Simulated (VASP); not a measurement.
```
Ni
1.0
    0.00000     1.73813     1.73813
    1.73813     0.00000     1.73813
    1.73813     1.73813     0.00000
Ni
1
Direct
  0.00000   0.00000   0.00000
```
Starting moments (μB, in the order of the record's atoms Ni): 0.8.

The numbers are results of r2SCAN meta-GGA, VASP's PBE PAW potentials (set 64) (plane waves; VASP 6.6.1), not measurements. Settings: 480 eV cut-off, 22×22×22 Γ-centred mesh, first-order Methfessel-Paxton smearing of 0.10 eV, potentials Ni.

Each row applies one change to this cell, which was relaxed at other settings and keeps the small stress of the first row; at a fixed cut-off the stress holds a Pulay part, so it need not integrate to ΔE exactly. Stress is in GPa, positive when the cell is compressed.

```csv
change,ΔE (meV/atom),σxx,σyy,σzz,"largest shear component, with its sign (GPa)",largest force (eV/Å),moment (μB)
none,0.0,0.41,0.41,0.41,0.00,0.000,0.73
uniaxial strain of +0.5 % along z,0.0,-0.43,-0.43,-1.08,0.00,0.000,0.73
uniaxial strain of -0.5 % along z,0.5,1.29,1.29,1.94,0.00,0.000,0.72
uniaxial strain of +1.0 % along z,0.5,-1.24,-1.24,-2.52,0.00,0.000,0.73
uniaxial strain of -1.0 % along z,1.4,2.21,2.21,3.50,0.00,0.000,0.72
uniaxial strain of +1.5 % along z,1.5,-2.03,-2.03,-3.93,0.00,0.000,0.74
uniaxial strain of -1.5 % along z,2.9,3.20,3.20,5.15,0.00,0.000,0.71
uniaxial strain of +2.0 % along z,2.9,-2.77,-2.77,-5.33,0.00,0.000,0.74
uniaxial strain of -2.0 % along z,4.9,4.19,4.19,6.80,0.00,0.000,0.71
uniaxial strain of +2.5 % along z,4.8,-3.38,-3.38,-6.61,0.00,0.000,0.74
uniaxial strain of -2.5 % along z,7.4,5.22,5.22,8.50,0.00,0.000,0.71
uniaxial strain of +3.0 % along z,___,___,___,___,___,___,___
uniaxial strain of -3.0 % along z,___,___,___,___,___,___,___
```

**Question.** Complete the blanks.

**Answer.** 
- uniaxial strain of +3.0 % along z, ΔE (meV/atom): 7.2
- uniaxial strain of +3.0 % along z, σxx: -4.07
- uniaxial strain of +3.0 % along z, σyy: -4.07
- uniaxial strain of +3.0 % along z, σzz: -7.97
- uniaxial strain of +3.0 % along z, largest shear component, with its sign (GPa): 0.00
- uniaxial strain of +3.0 % along z, largest force (eV/Å): 0.000
- uniaxial strain of +3.0 % along z, moment (μB): 0.75
- uniaxial strain of -3.0 % along z, ΔE (meV/atom): 10.5
- uniaxial strain of -3.0 % along z, σxx: 6.30
- uniaxial strain of -3.0 % along z, σyy: 6.30
- uniaxial strain of -3.0 % along z, σzz: 10.23
- uniaxial strain of -3.0 % along z, largest shear component, with its sign (GPa): 0.00
- uniaxial strain of -3.0 % along z, largest force (eV/Å): 0.000
- uniaxial strain of -3.0 % along z, moment (μB): 0.70

Failed runs are left out, and for metals the shear rows, which the mesh's noise covers.

The compound is Ni in the fcc structure. The spin order is the one that the start imposed; others were not tried in this run.
